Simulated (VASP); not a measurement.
```yaml
crystal:
  lattice:
    - [3.31963, 0.00000, 0.00000]
    - [0.00000, 3.31963, 0.00000]
    - [0.00000, 0.00000, 31.68737]
  atoms:
    - { symbol: Ta, position: [0.50000, 0.00000, 0.27080] }
    - { symbol: Ta, position: [0.00000, 0.50000, 0.31614] }
    - { symbol: Ta, position: [0.50000, 0.00000, 0.36827] }
    - { symbol: Ta, position: [0.00000, 0.50000, 0.42197] }
    - { symbol: Ta, position: [0.50000, 0.00000, 0.47366] }
    - { symbol: Ta, position: [0.00000, 0.50000, 0.52634] }
    - { symbol: Ta, position: [0.50000, 0.00000, 0.57803] }
    - { symbol: Ta, position: [0.00000, 0.50000, 0.63173] }
    - { symbol: Ta, position: [0.50000, 0.00000, 0.68386] }
    - { symbol: Ta, position: [0.00000, 0.50000, 0.72920] }
```

All values below come from PBE GGA, VASP's PBE PAW potentials (set 64) (plane waves; VASP). Settings: PREC = Normal, 400 eV cut-off, 8×8×1 Γ-centred mesh, first-order Methfessel-Paxton smearing of 0.10 eV, potentials Ta_pv.

Unless said otherwise, spin-orbit coupling is left out, though it shifts the bands of the heavy elements here.

### Question
Predict the energy per atom (σ→0), band gap (on the k-mesh) with the smallest direct gap where there is one.

### Answer

```json
{
 "band gap (on the k-mesh)": "none (metal, semimetal or under 0.01 eV)",
 "energy per atom (σ→0)": "-11.468 eV/atom"
}
```

The absolute energy has meaning only against runs of the same code, potentials and settings.

The cell is a thin slab with vacuum, built from Ta (bcc): (100) face.
